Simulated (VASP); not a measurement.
Input for VASP

File KPOINTS:
```
Automatic mesh
0
Gamma
8 8 7
0 0 0
```

File POSCAR:
```
BiSb
1
    4.2431760000     0.0000000000     0.0000000000
   -2.1215880000     3.6746980000     0.0000000000
    0.0000000000     0.0000000000     4.1411290000
Sb Bi
1 1
Direct
  0.0000000000   0.0000000000   0.0000000000
  0.6666670000   0.3333330000   0.5000000000
```

**INCAR**
```
SYSTEM = BiSb
PREC = Accurate
ENCUT = 400
EDIFF = 1E-6
NELM = 100
ALGO = Normal
LREAL = .FALSE.
LASPH = .TRUE.
ISMEAR = -1
SIGMA = 1.0
GGA = PE
LMAXMIX = 4
LWAVE = .FALSE.
LCHARG = .FALSE.
ISIF = 2
```

POTCAR, in this order: Sb Bi_d (PBE.64 set). Program: vasp_std.

The resulting files:

**standard output**
```
 POSCAR found type information on POSCAR SbBi
 POSCAR found :  2 types and       2 ions
 Reading from existing POTCAR
 Reading from existing POTCAR
 LDA part: xc-table for (Slater+PW92), standard interpolation
 POSCAR, INCAR and KPOINTS ok, starting setup
 WAVECAR not read
 entering main loop
       N       E                     dE             d eps       ncg     rms          rms(c)
DAV:   1     0.134971829294E+03    0.13497E+03   -0.85934E+03  1120   0.116E+03
DAV:   2    -0.203098218849E+00   -0.13517E+03   -0.13340E+03  1234   0.324E+02
DAV:   3    -0.953714117685E+01   -0.93340E+01   -0.91269E+01  1450   0.940E+01
DAV:   4    -0.976418051956E+01   -0.22704E+00   -0.22662E+00  1306   0.169E+01
DAV:   5    -0.977164067312E+01   -0.74602E-02   -0.74576E-02  1578   0.266E+00    0.163E+00
DAV:   6    -0.975865700530E+01    0.12984E-01   -0.43203E-02  1592   0.184E+00    0.914E-01
DAV:   7    -0.975838792474E+01    0.26908E-03   -0.13145E-02  1510   0.879E-01    0.349E-01
DAV:   8    -0.975847215609E+01   -0.84231E-04   -0.18390E-03  1374   0.385E-01    0.337E-02
DAV:   9    -0.975845549553E+01    0.16661E-04   -0.13685E-04  1394   0.944E-02    0.157E-02
DAV:  10    -0.975845559088E+01   -0.95351E-07   -0.19688E-05  1466   0.300E-02    0.324E-03
DAV:  11    -0.975845549007E+01    0.10081E-06   -0.27102E-06  1014   0.158E-02

 -----------------------------------------------------------------------------
|                                                                             |
|           W    W    AA    RRRRR   N    N  II  N    N   GGGG   !!!           |
|           W    W   A  A   R    R  NN   N  II  NN   N  G    G  !!!           |
|           W    W  A    A  R    R  N N  N  II  N N  N  G       !!!           |
|           W WW W  AAAAAA  RRRRR   N  N N  II  N  N N  G  GGG   !            |
|           WW  WW  A    A  R   R   N   NN  II  N   NN  G    G                |
|           W    W  A    A  R    R  N    N  II  N    N   GGGG   !!!           |
|                                                                             |
|     Your highest band is occupied at some k-points! Unless you are          |
|     performing a calculation for an insulator or semiconductor, without     |
|     unoccupied bands, you have included TOO FEW BANDS!! Please increase     |
|     the parameter NBANDS in file INCAR to ensure that the highest band      |
|     is unoccupied at all k-points. It is always recommended to include      |
|     a few unoccupied bands to accelerate the convergence of                 |
|     molecular-dynamics runs (even for insulators or semiconductors),        |
|     since the presence of unoccupied bands improves wavefunction            |
|     prediction and helps to suppress 'band-crossings'.                      |
|                                                                             |
 -----------------------------------------------------------------------------

   1 F= -.97584555E+01 E0= -.77301792E+01  d E =-.405655E+01
```

OUTCAR:
```
------------------------ aborting loop because EDIFF is reached ----------------------------------------
  FORCE on cell =-STRESS in cart. coord.  units (eV):
  Direction    XX          YY          ZZ          XY          YZ          ZX
  --------------------------------------------------------------------------------------
  Total        1.9230060      1.9230058      2.8186835      0.0000000      0.0000000      0.0000000
  in kB       47.7155319     47.7155264     69.9399705      0.0000000      0.0000000      0.0000000
  external PRESSURE =      55.1236763 kB  Pullay stress =       0.0000000 kB
  volume of cell :       64.57
      direct lattice vectors                 reciprocal lattice vectors
     4.243176000  0.000000000  0.000000000     0.235672525  0.136065603  0.000000000
    -2.121588000  3.674698000  0.000000000     0.000000000  0.272131206  0.000000000
     0.000000000  0.000000000  4.141129000     0.000000000  0.000000000  0.241480041
 POSITION                                       TOTAL-FORCE (eV/Angst)
 -----------------------------------------------------------------------------------
      0.00000      0.00000      0.00000        -0.000000      0.000000      0.000000
      2.12159      1.22490      2.07056         0.000000     -0.000000      0.000000
 -----------------------------------------------------------------------------------
    total drift:                               -0.002203      0.001270      0.000000
  FREE ENERGIE OF THE ION-ELECTRON SYSTEM (eV)
  ---------------------------------------------------
  free  energy   TOTEN  =        -9.7584554901 eV

  energy  without entropy=       -5.7019029331  energy(sigma->0) =       -7.73017921
```
(Selected blocks of OUTCAR.)

Question: Read the log: what went wrong, and how is it fixed?

Answer: The cause: SIGMA is far too large. The run ends without an error. Against the sound run, the energy per atom (σ→0) rises by 0.020 eV/atom; the pressure rises by 4.73 GPa. To mend it, set ISMEAR = 1, set SIGMA = 0.1.

The mended run (PBE GGA, plane waves, VASP's PBE PAW potentials (set 64)) converges, and its OSZICAR ends with
```
   1 F= -.77696727E+01 E0= -.77694810E+01  d E =-.575116E-03
```

The structure was generated: BiSb was put into the WC type (P-6m2), which need not be its known phase. The cell was not relaxed at this level. VASP's warning that the highest band is occupied comes from the wide smearing: the mended run has the same 14 bands and doesn't give it.
